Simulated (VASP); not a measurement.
Calculation: PBE GGA, VASP's PBE PAW potentials (set 64) (plane waves; VASP).

A VASP calculation is set up with these files.

KPOINTS:
```
kpoints
0
gamma
 1 1 1
```

**INCAR**
```
! general
SYSTEM      =  OSi62
PREC        =  Normal
ENCUT       =  400
LREAL       =  Auto
LASPH       =  T
ISYM        =  0
NELECT      =  253.0

! electronic loop
EDIFF       =  1E-6
NELM        =  100
NELMIN      =  4
ALGO        =  Fast

! smearing
ISMEAR      =  0
SIGMA       =  0.05

! functional
GGA         =  PE

! spin
ISPIN       =  2
MAGMOM      =  63*0.0159
NUPDOWN     =  1

! output
LWAVE       =  T
LCHARG      =  F
LORBIT      =  11

! other
LHYPERFINE  =  T
```

POSCAR:
```
OSi62
1
   10.9370747000     0.0000000000     0.0000000000
    0.0000000000    10.9370747000     0.0000000000
    0.0000000000     0.0000000000    10.9370747000
Si O
62 1
Direct
  0.4992836395   0.9973756896   0.9973882821
  0.6293988283   0.1213876668   0.1212724577
  0.7515615376   0.2483366051   0.9956723003
  0.8785446094   0.3704140369   0.1213114863
  0.7516535372   0.9958394420   0.2481010959
  0.8785309400   0.1214107835   0.3703231492
  0.0002248365   0.9995991407   0.9995008026
  0.1286028761   0.1235164432   0.1234517277
  0.2537313841   0.2495427181   0.9999842972
  0.3791963197   0.3764230488   0.1294145470
  0.4996061959   0.5001691409   0.0002057268
  0.6234538965   0.6205336472   0.1293900205
  0.7502916993   0.7460229240   0.9999671035
  0.8762929103   0.8711763787   0.1234298974
  0.2537222703   0.9999520788   0.2494375126
  0.3790864006   0.1292932618   0.3763914504
  0.5050904436   0.2440078080   0.2440863172
  0.7557127379   0.4944178160   0.2442249429
  0.8704825190   0.6206359416   0.3763896373
  0.4996350332   0.0001876057   0.5001343823
  0.6234445313   0.1294001098   0.6204986818
  0.7556367058   0.2442751995   0.4943572286
  0.8704164084   0.3764657415   0.6205462254
  0.7503492085   0.0000405930   0.7460166547
  0.8762341311   0.1235566500   0.8711839198
  0.0023935880   0.5006074453   0.9973865789
  0.1287186677   0.6220010937   0.1291782011
  0.2488533156   0.7509111014   0.0034603158
  0.3778292939   0.8711158926   0.1290771680
  0.0041864851   0.2483052065   0.2482080262
  0.1251822212   0.3751840273   0.3751524007
  0.2580419681   0.5001169271   0.2604735250
  0.3842619085   0.6159813787   0.3983005264
  0.4998972528   0.7420091808   0.2603284149
  0.6247934827   0.8748390768   0.3750536750
  0.0022837799   0.9974399514   0.5005230281
  0.1285156098   0.1290695891   0.6220385757
  0.2577579563   0.2602007579   0.5000829419
  0.3839532221   0.3978064308   0.6158859351
  0.6014788033   0.6159493119   0.6155626415
  0.7394942038   0.7420510906   0.5000315768
  0.8707296477   0.8711191354   0.6220349620
  0.2487590996   0.0034845693   0.7509658461
  0.3777383989   0.1290489351   0.8711989682
  0.4997684744   0.2601883787   0.7419812836
  0.6246297665   0.3751985693   0.8746367673
  0.7393057042   0.5001899235   0.7418073941
  0.8706423714   0.6220287008   0.8710872428
  0.9998022564   0.7460891229   0.2494597319
  0.1274420825   0.8723381862   0.3744035130
  0.9996665108   0.5002353717   0.5001611506
  0.1219577315   0.6271176377   0.6270673588
  0.2505809994   0.7493674436   0.5042682816
  0.3726559436   0.8780559016   0.6270773699
  0.9997224655   0.2495645459   0.7460215624
  0.1275080974   0.3744704387   0.8722731165
  0.2506530675   0.5042883156   0.7491753636
  0.3727382892   0.6271209956   0.8778835322
  0.4954168477   0.7493724220   0.7492259319
  0.6254220130   0.8723502942   0.8722711427
  0.9963382717   0.7509056507   0.7509178919
  0.1243866394   0.8753316643   0.8753930718
  0.4689369622   0.5316708645   0.5309061388
```

POTCAR, in this order: Si O (PBE.64 set). Program: vasp_gam. Read from the step before: WAVECAR.

The run wrote:

OSZICAR:
```
       N       E                     dE             d eps       ncg     rms          rms(c)
DAV:   1    -0.339986536152E+03   -0.33999E+03   -0.16874E-05   848   0.926E-03    0.354E-03
RMM:   2    -0.339986535870E+03    0.28150E-06   -0.20173E-06   408   0.267E-03    0.159E-03
RMM:   3    -0.339986535857E+03    0.13693E-07   -0.70560E-07   438   0.144E-03    0.886E-04
RMM:   4    -0.339986535873E+03   -0.16258E-07   -0.19551E-07   349   0.801E-04
   1 F= -.33998654E+03 E0= -.33998639E+03  d E =-.290684E-03  mag=     1.0000
```

**OUTCAR**
```
------------------------ aborting loop because EDIFF is reached ----------------------------------------
  FORCE on cell =-STRESS in cart. coord.  units (eV):
  Direction    XX          YY          ZZ          XY          YZ          ZX
  --------------------------------------------------------------------------------------
  Total      -15.9096329    -15.8184702    -15.9410926     -6.8601196      6.8853778     -6.9238128
  in kB      -19.4835104    -19.3718692    -19.5220370     -8.4011499      8.4320820     -8.4791510
  external PRESSURE =     -19.4591388 kB  Pullay stress =       0.0000000 kB
  volume of cell :     1308.29
      direct lattice vectors                 reciprocal lattice vectors
    10.937074700  0.000000000  0.000000000     0.091432127  0.000000000  0.000000000
     0.000000000 10.937074700  0.000000000     0.000000000  0.091432127  0.000000000
     0.000000000  0.000000000 10.937074700     0.000000000  0.000000000  0.091432127
 POSITION                                       TOTAL-FORCE (eV/Angst)
 -----------------------------------------------------------------------------------
      5.46070     10.90837     10.90851        -0.004902      0.004285      0.003160
      6.88378      1.32763      1.32637        -0.005483      0.005563      0.004612
      8.21988      2.71608     10.88974        -0.000236     -0.000400     -0.001873
      9.60871      4.05125      1.32679        -0.005048      0.007880      0.003757
      8.22089     10.89157      2.71350        -0.000083     -0.001789      0.001424
      9.60856      1.32788      4.05025        -0.007237      0.006464      0.005770
      0.00246     10.93269     10.93161         0.004960     -0.008356     -0.005023
      1.40654      1.35091      1.35020         0.003877      0.000692      0.004279
      2.77508      2.72927     10.93690         0.008164      0.004597     -0.000978
      4.14730      4.11697      1.41542         0.004243      0.001455      0.001319
      5.46423      5.47039      0.00225        -0.001491      0.003446      0.004317
      6.81876      6.78682      1.41515         0.001191     -0.003128      0.007039
      8.20600      8.15931     10.93671        -0.005114     -0.008364     -0.000698
      9.58408      9.52812      1.34996        -0.000162      0.001785      0.001352
      2.77498     10.93655      2.72812         0.006244     -0.000879      0.003829
      4.14610      1.41409      4.11662         0.008951      0.004774      0.004198
      5.52421      2.66873      2.66959         0.018794      0.010605      0.008159
      8.26529      5.40748      2.67111        -0.008162     -0.016583      0.007133
      9.52053      6.78794      4.11660        -0.007290     -0.001169      0.002853
      5.46455      0.00205      5.47001        -0.002773      0.009987     -0.001120
      6.81866      1.41526      6.78644         0.001583      0.003798     -0.002614
      8.26446      2.67166      5.40682        -0.005971      0.007009     -0.017047
      9.51981      4.11743      6.78696        -0.007922      0.006014     -0.001166
      8.20663      0.00044      8.15924        -0.006158     -0.002984     -0.010476
      9.58344      1.35135      9.52820         0.003540      0.001320     -0.003169
      0.02618      5.47518     10.90849        -0.003627     -0.000878      0.003242
      1.40781      6.80287      1.41283         0.006529      0.003522      0.000826
      2.72173      8.21277      0.03785        -0.001896      0.001633     -0.005167
      4.13235      9.52746      1.41173        -0.000727     -0.008847      0.002462
      0.04579      2.71573      2.71467         0.002148     -0.003059      0.000230
      1.36913      4.10342      4.10307         0.000504      0.001748      0.001490
      2.82222      5.46982      2.84882         0.008107      0.004517      0.002818
      4.20270      6.73703      4.35624         0.002689     -0.004682      0.005452
      5.46741      8.11541      2.84723        -0.004546     -0.008448     -0.000269
      6.83341      9.56818      4.10199        -0.001208     -0.001213      0.003492
      0.02498     10.90908      5.47426         0.000336      0.000982     -0.000846
      1.40558      1.41164      6.80328         0.008331      0.002325      0.003616
      2.81912      2.84584      5.46944         0.007657      0.004185      0.003911
      4.19933      4.35084      6.73599         0.003905      0.007066     -0.005105
      6.57842      6.73668      6.73245        -0.010108      0.000322      0.002350
      8.08790      8.11587      5.46888        -0.000235     -0.015616     -0.002934
      9.52324      9.52750      6.80324        -0.004074     -0.001401      0.001881
      2.72070      0.03811      8.21337        -0.002308     -0.004760      0.000352
      4.13135      1.41142      9.52837         0.001911      0.001056     -0.008082
      5.46601      2.84570      8.11510        -0.001607     -0.000037     -0.006463
      6.83162      4.10357      9.56597        -0.006419      0.004430     -0.002196
      8.08584      5.47061      8.11320         0.002078     -0.004863     -0.013389
      9.52228      6.80317      9.52715        -0.001709      0.001682     -0.006706
     10.93491      8.16003      2.72836         0.002138     -0.010994      0.007487
      1.39384      9.54083      4.09488         0.002061     -0.002155      0.002343
     10.93343      5.47111      5.47030        -0.009340     -0.000223      0.000684
      1.33386      6.85883      6.85828        -0.002385      0.005808      0.004317
      2.74062      8.19589      5.51522        -0.001278     -0.003721     -0.000612
      4.07577      9.60336      6.85839        -0.004541      0.004833      0.006658
     10.93404      2.72951      8.15929         0.004073      0.004870     -0.006547
      1.39457      4.09561      9.54012         0.000573      0.001257     -0.006154
      2.74141      5.51544      8.19379        -0.000527     -0.005737     -0.004014
      4.07667      6.85887      9.60148        -0.003046      0.002943      0.008934
      5.41841      8.19594      8.19434         0.008540     -0.004842     -0.006405
      6.84029      9.54096      9.54009        -0.001289     -0.003327     -0.004141
     10.89703      8.21271      8.21285         0.006452     -0.001227      0.000698
      1.36043      9.57357      9.57424         0.001604     -0.002476     -0.005335
      5.12880      5.81492      5.80656        -0.002280     -0.000693      0.002084
 -----------------------------------------------------------------------------------
    total drift:                               -0.013394     -0.016099     -0.010116
  FREE ENERGIE OF THE ION-ELECTRON SYSTEM (eV)
  ---------------------------------------------------
  free  energy   TOTEN  =      -339.9865358729 eV

  energy  without entropy=     -339.9862451888  energy(sigma->0) =     -339.98639053

 total charge

# of ion       s       p       d       tot
------------------------------------------
    1        0.754   0.907   0.000   1.661
    2        0.740   0.940   0.000   1.680
    3        0.738   0.943   0.000   1.681
    4        0.740   0.940   0.000   1.680
    5        0.738   0.943   0.000   1.681
    6        0.740   0.940   0.000   1.680
    7        0.739   0.937   0.000   1.676
    8        0.737   0.941   0.000   1.679
    9        0.745   0.920   0.000   1.664
   10        0.743   0.924   0.000   1.667
   11        0.739   0.942   0.000   1.681
   12        0.743   0.923   0.000   1.666
   13        0.745   0.920   0.000   1.665
   14        0.737   0.941   0.000   1.679
   15        0.745   0.920   0.000   1.664
   16        0.743   0.924   0.000   1.667
   17        0.780   0.846   0.000   1.626
   18        0.780   0.846   0.000   1.626
   19        0.743   0.924   0.000   1.666
   20        0.739   0.942   0.000   1.681
   21        0.743   0.923   0.000   1.666
...
```
(Selected blocks of OUTCAR.)

At this cut-off the stress carries a Pulay error, which pulls relaxed volumes low. The cell is charged, with a uniform compensating background.  The supercell is sampled at Γ alone, which is coarse: total energies, pressure and levels can be off, energies of defects by several tenths of an eV.

The cell is a supercell with a defect, built from Si (diamond): O_Si-vac_Si (oxygen on a Si site beside a Si vacancy), charge +1. The oxygen sits almost equally far from three Si atoms, at about 1.95 Å. This near-symmetric geometry may not be the ground state: oxygen in silicon vacancies usually moves off centre to bridge two Si atoms, and this run doesn't test that.
